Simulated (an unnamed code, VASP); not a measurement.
# Ni (free-standing square Ni monolayer, spacing 2.629 A): VASP beside the unnamed code, part 2 of 2

Aim: how closely do two programs agree when they are given the same cell, functional and k mesh? The cell is taken from a series of runs on this material, whose earlier steps may have relaxed, scaled, displaced or heated it; both programs get it as it stands.

VASP 6.6.1 and the unnamed code.

So far: Set-up; the unnamed code: single point, PBE, pair 1; VASP: single point, PBE, pair 1.

## 3. VASP: single point, PBE, pair 1 (continued)

Level of this step: PBE, spin-polarised from a ferromagnetic start (one magnetic atom a cell); plane waves and PAW (Ni) (VASP).

Numbers of over 12 decimals in the logs are rounded to 6 here.

Parts of OUTCAR (step 3):

```text
ion  position               nearest neighbor table
   1  0.000  0.000  0.500-

  LATTYP: Found a simple tetragonal cell.
 ALAT       =     2.6290000000
 C/A-ratio  =     5.3252187143

 Subroutine GETGRP returns: Found 16 space group operations
 (whereof 16 operations were pure point group operations)

The static configuration has the point symmetry D_4h.

 Found     15 irreducible k-points:

   k-points           NKPTS =     15   k-points in BZ     NKDIM =     15   number of bands    NBANDS=     12

   dimension x,y,z NGX =    20 NGY =   20 NGZ =  108
   dimension x,y,z NGXF=    40 NGYF=   40 NGZF=  216

   ENCUT  =  520.0 eV  38.22 Ry    6.18 a.u.   4.89  4.89 26.03*2*pi/ulx,y,z

   NELECT =      10.0000    total number of electrons

 k-points in reciprocal lattice and weights: Automatic mesh
   0.00000000  0.00000000  0.00000000       0.016
   0.12500000  0.00000000  0.00000000       0.062
   0.25000000  0.00000000  0.00000000       0.062
   0.37500000  0.00000000  0.00000000       0.062
   0.50000000  0.00000000  0.00000000       0.031
   0.12500000  0.12500000  0.00000000       0.062
   0.25000000  0.12500000  0.00000000       0.125
   0.37500000  0.12500000  0.00000000       0.125
   0.50000000  0.12500000  0.00000000       0.062
[...]
0.50000000  0.37500000  0.00000000       0.062
   0.50000000  0.50000000  0.00000000       0.016

 average (electrostatic) potential at core
       1 -94.1346

 E-fermi :  -3.3349

 spin component 1
 k-point     1 :       0.0000    0.0000    0.0000
  band No.  band energies     occupation
    ...
      2      -5.8678      1.00000
      3      -4.7304      1.00000
      4      -4.3548      0.99996
      5      -4.3548      0.99996
      6      -4.2583      0.99990
      7      -1.8245      0.00000
      8       1.3245      0.00000
      9       2.4523      0.00000
     10       2.8509      0.00000
     11       5.9000      0.00000
    ...

 k-point     2 :       0.1250    0.0000    0.0000
  band No.  band energies     occupation
    ...
      2      -5.7579      1.00000
      3      -4.6683      1.00000
      4      -4.5675      1.00000
      5      -4.3435      0.99996
      6      -4.3402      0.99996
      7      -1.3557      0.00000
      8       1.6546      0.00000
      9       2.8052      0.00000
     10       3.1768      0.00000
     11       6.2528      0.00000
    ...

 k-point     3 :       0.2500    0.0000    0.0000
  band No.  band energies     occupation
    ...
      2      -5.2880      1.00000
      3      -4.9559      1.00000
      4      -4.5319      0.99999
      5      -4.5061      0.99999
      6      -4.3161      0.99995
      7      -0.1568      0.00000
      8       2.6464      0.00000
      9       3.8481      0.00000
     10       4.1514      0.00000
     11       6.0928      0.00000
    ...

 k-point     4 :       0.3750    0.0000    0.0000
  band No.  band energies     occupation
    ...
      2      -5.2579      1.00000
      3      -4.7159      1.00000
      4      -4.3956      0.99998
      5      -4.2887      0.99993
      6      -3.7096      0.97697
      7       1.5683      0.00000
      8       2.2732      0.00000
      9       4.3369      0.00000
     10       5.5032      0.00000
     11       5.8352      0.00000
    ...

 k-point     5 :       0.5000    0.0000    0.0000
  band No.  band energies     occupation
      1      -5.7468      1.00000
      2      -5.3683      1.00000
      3      -4.7900      1.00000
      4      -4.3059      0.99994
      5      -4.2772      0.99992
      6      -1.8499      0.00000
      7      -0.2832      0.00000
      8       3.0945      0.00000
      9       5.2297      0.00000
     10       6.6121      0.00000
    ...

 k-point     6 :       0.1250    0.1250    0.0000
  band No.  band energies     occupation
    ...
      2      -5.6572      1.00000
      3      -4.6197      1.00000
      4      -4.6135      1.00000
      5      -4.4592      0.99999
      6      -4.4123      0.99998
      7      -0.9174      0.00000
      8       1.9857      0.00000
      9       3.1574      0.00000
     10       3.5042      0.00000
     11       6.6054      0.00000
    ...

  Total       -2.8392498     -2.8392498     -0.0022991      0.0000000      0.0000000      0.0000000
  in kB      -47.0115945    -47.0115945     -0.0380679      0.0000000      0.0000000      0.0000000
  external PRESSURE =     -31.3537523 kB  Pullay stress =       0.0000000 kB

  energy-cutoff  :      520.00
  volume of cell :       96.76
      direct lattice vectors                 reciprocal lattice vectors
     2.629000000  0.000000000  0.000000000     0.380372765  0.000000000  0.000000000
     0.000000000  2.629000000  0.000000000     0.000000000  0.380372765  0.000000000
     0.000000000  0.000000000 14.000000000     0.000000000  0.000000000  0.071428571

 POSITION                                       TOTAL-FORCE (eV/Angst)
 -----------------------------------------------------------------------------------
      0.00000      0.00000      7.00000         0.000000      0.000000      0.000000
 -----------------------------------------------------------------------------------
    total drift:                                0.000000      0.000000      0.000000

  FREE ENERGIE OF THE ION-ELECTRON SYSTEM (eV)
  ---------------------------------------------------
  free  energy   TOTEN  =        -3.4480134858 eV

  energy  without entropy=       -3.3338906232  energy(sigma->0) =       -3.39095205

 total charge
# of ion       s       p       d       tot
------------------------------------------
    1        0.426   0.140   8.261   8.826

 magnetization (x)
# of ion       s       p       d       tot
------------------------------------------
    1        0.007  -0.003   1.014   1.017

[... 6 further parts left out ...]
```

The cell holds one magnetic atom, so no antiferromagnetic order fits into it.

## 4. Differences

Known differences besides the potentials themselves: VASP starts from the moments at which the unnamed code ended; the data sets hold 18 valence electrons in the unnamed code (on its PAW soft_1 files) and 10 in VASP; the cutoff is 420 eV in the unnamed code and 520 eV in VASP; site moments are counted in spheres of each program's own size. Total energies have different zeros and are not compared.

Compared:

| quantity | unnamed code | VASP | difference |
| --- | --- | --- | --- |
| total moment (μB) | 1.02 | 1.00 | +0.02 |
| moment on Ni1 (μB) | 1.05 | 1.02 | +0.03 |

Where the cell holds vacuum, a pressure given here is an average over it and none of the material.

## 5. The unnamed code: single point, PBE, pair 2

With cell and atoms fixed, the geometry can't cause a difference; cores, projectors, grids and the points listed under the comparison can.

The cell is taken from a series of runs on this material, whose earlier steps may have relaxed, scaled, displaced or heated it; both programs get it as it stands.

File input.yaml:

```yaml
crystal:
  lattice:
    - [2.629, 0.0, 0.0]
    - [0.0, 2.629, 0.0]
    - [0.0, 0.0, 14.0]
  atoms:
    - { symbol: Ni, position: [0.0, 0.0, 0.5], spin: 1.05 }
magnetization:
  spin_polarized: true
kpoints:
  mp_grid: { grid: [20, 20, 1] }
hamiltonian:
  xc: pbe
  pseudopotentials: { kind: paw, paw: { folder: soft_1 } }
scf:
  occupations: { method: fermi_dirac, width: 0.1 }
  max_iter: 120
  convergence: { dr2_threshold: 1.0e-08 }
  lower_state_search: "off"
basis:
  ecutwfc: 420.0
checkpoint:
  read: start
  write: ck
  compress: false
  write_wavefunctions: false
  write_every: 100000
```

Started as:

```
> dft run input.yaml --threads 4 --pin off --max-ram 8192MiB --backend cpu --events-out ev --progress --plain --runs-dir out
```

Log:

```text
[...]
SCF converged after 12 iterations
[...]
Magnetization: 0.9931 μB (9.4965 up, 8.5035 down)
Absolute magnetization: 1.0715 μB (∫|ρ↑−ρ↓|, with the PAW one-centre terms)
[...]
Per-site moments (μB) at R_I (Å): [(1.027030, 1.0844625)]
Free energy (F): -5837.694258 eV
[...]
Internal energy: -5837.587694 eV  (E = F + TS)
E sigma→0 (E₀):  -5837.640976 eV
Entropy (-TS):   -0.106564 eV (-106.564 meV/atom)
Fermi energy:    -2.341385 eV
[...]
```

Run time: 6.3 s. Hardware: 4 threads of Arm Neoverse N1, shared host; peak memory 0.42 GiB.

## 6. VASP: single point, PBE, pair 2

The same cell, functional, mesh and smearing now go to VASP, with its own data sets.

File INCAR:

```
SYSTEM = Ni
PREC = Accurate
ENCUT = 520
EDIFF = 1E-06
NELM = 200
ISMEAR = -1
SIGMA = 0.1
LREAL = .FALSE.
ALGO = Normal
GGA = PE
NBANDS = 12
ISPIN = 2
MAGMOM = 1.03
LASPH = .TRUE.
LMAXMIX = 4
LORBIT = 11
LWAVE = .FALSE.
LCHARG = .FALSE.
ISIF = 2
GGA_COMPAT = .FALSE.
```

File POSCAR:

```
Ni
1.0
    2.6290000000      0.0000000000      0.0000000000
    0.0000000000      2.6290000000      0.0000000000
    0.0000000000      0.0000000000     14.0000000000
Ni
1
Direct
    0.0000000000      0.0000000000      0.5000000000
```

File KPOINTS:

```
Automatic mesh
0
Gamma
20 20 1
0 0 0
```

Potentials, in the order of the species: Ni (PBE family, release 64).

Started as:

```
> mpirun -np 1 vasp_std
```

Log:

```text
[... set-up lines as in an earlier step ...]
 entering main loop
       N       E                     dE             d eps       ncg     rms          rms(c)
DAV:   1     0.409615915970E+02    0.40962E+02   -0.34567E+03  3168   0.607E+02
DAV:   2    -0.269002148449E+01   -0.43652E+02   -0.40687E+02  3384   0.138E+02
DAV:   3    -0.385563682510E+01   -0.11656E+01   -0.11574E+01  3744   0.267E+01
DAV:   4    -0.386820397415E+01   -0.12567E-01   -0.12565E-01  4080   0.325E+00
[...]
DAV:  23    -0.346136987235E+01   -0.52906E-05   -0.21420E-07  3308   0.232E-03    0.294E-04
DAV:  24    -0.346137118775E+01   -0.13154E-05   -0.37547E-08  3268   0.140E-03    0.152E-04
DAV:  25    -0.346137166052E+01   -0.47278E-06   -0.83439E-09  3200   0.538E-04
   1 F= -.34613717E+01 E0= -.34075020E+01  d E =-.107739E+00  mag=     0.9794
```

From OUTCAR (step 6):

```text
  Total       -2.8368460     -2.8368460     -0.0016511      0.0000000      0.0000000     -0.0000000
  in kB      -46.9717926    -46.9717926     -0.0273378      0.0000000      0.0000000     -0.0000000
  external PRESSURE =     -31.3236410 kB  Pullay stress =       0.0000000 kB

  FREE ENERGIE OF THE ION-ELECTRON SYSTEM (eV)
  ---------------------------------------------------
  free  energy   TOTEN  =        -3.4613716605 eV

  energy  without entropy=       -3.3536324091  energy(sigma->0) =       -3.40750203

 magnetization (x)
# of ion       s       p       d       tot
------------------------------------------
    1        0.007  -0.006   1.001   1.002

[... 2 parts as in an earlier step ...]

[... 2 further parts left out ...]
[key lines of the parts left out:]
E-fermi :  -3.3009
```

## 7. Side by side

What differs besides the data sets and the points named for the pairs above, as far as they apply: the data sets hold 18 valence electrons in the unnamed code (on its PAW soft_1 files) and 10 in VASP. Total energies have different zeros and are not compared.

Compared:

| quantity | unnamed code | VASP | difference |
| --- | --- | --- | --- |
| total moment (μB) | 0.99 | 0.98 | +0.01 |
| moment on Ni1 (μB) | 1.03 | 1.00 | +0.02 |

Where the cell holds vacuum, a pressure given here is an average over it and none of the material.

## 8. Results

| Property | Result |
| --- | --- |
| difference in total moment (single point, PBE, pair 1) | 0.025 μB |
| difference in total moment (single point, PBE, pair 2) | 0.014 μB |

**Reading.** The difference in total moment is 0.025 μB (single point, PBE, pair 1). The data sets hold unlike numbers of valence electrons (18 in the unnamed code and 10 in VASP), so part of the differences may come from the potentials. Pairs 1 and 2 hold one cell, so they aren't independent. Such differences can come from data sets, numerical settings and the points named under the comparisons, not from the functional's error against experiment.

[Lines on the potential files, build, host, timing and source positions are cut from VASP's logs without a mark.]

[Logs are printed without paths, hosts, clocks, repeated set-up lines and the standing remarks that a program may print on its own settings, such as how far it seeks lower states.]

[Hosts, paths, dates, database ids (printed as entryN), source tags and the programs' standing remarks are cut or masked in the printed files.]

[VASP runs that did not converge can be left out without a line of their own.]
